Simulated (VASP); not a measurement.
These are PBEsol GGA, VASP's PBE PAW potentials (set 64) (plane waves; VASP 6.6.1) values and carry that method's errors.

VASP input:

### POSCAR
```
CsI(110) slab
1.0
  4.5169791335   0.0000000000   0.0000000000
  0.0000000000   6.3879731713   0.0000000000
  0.0000000000   0.0000000000  24.4079306546
Cs I
3 3
Cartesian
  0.0000000000   3.1939865856   9.0099679298
  0.0000000000   0.0000000000  12.2039653273
  0.0000000000   3.1939865856  15.3979627248
  2.2584895667   0.0000000000   9.0099679298
  2.2584895667   3.1939865856  12.2039653273
  2.2584895667   0.0000000000  15.3979627248
```

INCAR:
```
! general
SYSTEM =CsI(110) slab
PREC   =Normal
ENCUT  =400
LREAL  =.FALSE.
LASPH  =.TRUE.

! electronic loop
EDIFF  =1E-5
NELM   =100
NELMIN =4
ALGO   =Normal
LMAXMIX=4

! smearing
ISMEAR =0
SIGMA  =0.05

! functional
GGA    =PS

! ions
IBRION =2
NSW    =50
ISIF   =2
EDIFFG =-0.03

! output
LWAVE  =.TRUE.
LCHARG =.FALSE.

! other
LDIPOL =.TRUE.
IDIPOL =3
DIPOL  =0.5 0.5 0.5
```

File KPOINTS:
```
Automatic mesh
0
Gamma
5 3 1
0 0 0
```

POTCAR, in this order: Cs_sv I (PBE.64 set). Program: vasp_std.

Unless said otherwise, spin-orbit coupling is left out, though it shifts the bands of the heavy elements here.

What does the run give for the energy per atom (σ→0), band gap (on the k-mesh)?

```yaml
energy per atom (σ→0): -271.0 kJ/mol of atoms
band gap (on the k-mesh): 3.36 eV
```

**OSZICAR**
```
...
DAV:   4    -0.168500427305E+02    0.14248E-05   -0.20009E-05   296   0.202E-02
   3 F= -.16850043E+02 E0= -.16850043E+02  d E =-.226019E-02
       N       E                     dE             d eps       ncg     rms          rms(c)
DAV:   1    -0.168478253380E+02    0.22188E-02   -0.21535E+00   336   0.514E+00    0.155E-01
DAV:   2    -0.168521309018E+02   -0.43056E-02   -0.47632E-02   360   0.818E-01    0.747E-02
DAV:   3    -0.168521299160E+02    0.98572E-06   -0.47660E-04   412   0.105E-01    0.556E-02
DAV:   4    -0.168521284968E+02    0.14193E-05   -0.83136E-05   356   0.407E-02
   4 F= -.16852128E+02 E0= -.16852128E+02  d E =-.434595E-02
```

The cell is a thin slab with vacuum, built from CsI (CsCl type): (110) face.
